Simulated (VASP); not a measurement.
Given:

```xyz
4
Lattice="1.2476 -2.0829 0.0000 1.2476 2.0829 0.0000 0.0000 0.0000 6.7160" Properties=species:S:1:pos:R:3 pbc="T T T"
C      0.0000     0.0000     1.6790
C      0.0000     0.0000     5.0370
C      1.2476     0.6943     1.6790
C      1.3265    -0.6943     5.0370
```

All values below come from PBE GGA, VASP's PBE PAW potentials (set 64) (plane waves; VASP 6.6.1). Run with 520 eV cut-off, 13×13×4 Γ-centred mesh, first-order Methfessel-Paxton smearing of 0.10 eV, potentials C.

Problem. Give the force on each atom (eV/Å).

Solution. 
```json
[
 {"atom": "C1", "Fx": "0.012", "Fy": "0.530", "Fz": "0.000"},
 {"atom": "C2", "Fx": "4.254", "Fy": "-0.154", "Fz": "0.000"},
 {"atom": "C3", "Fx": "-0.006", "Fy": "-0.534", "Fz": "0.000"},
 {"atom": "C4", "Fx": "-4.260", "Fy": "0.158", "Fz": "0.000"}
]
```

Problem. Give the stress tensor in GPa (positive for a compressed cell).

Solution. 
```
-5.44   4.44   0.00
 4.44  28.53   0.00
 0.00   0.00   3.52
```
The pressure is its mean diagonal, 8.87 GPa.

The compound is C in the graphite structure. The cell was not relaxed at this level.
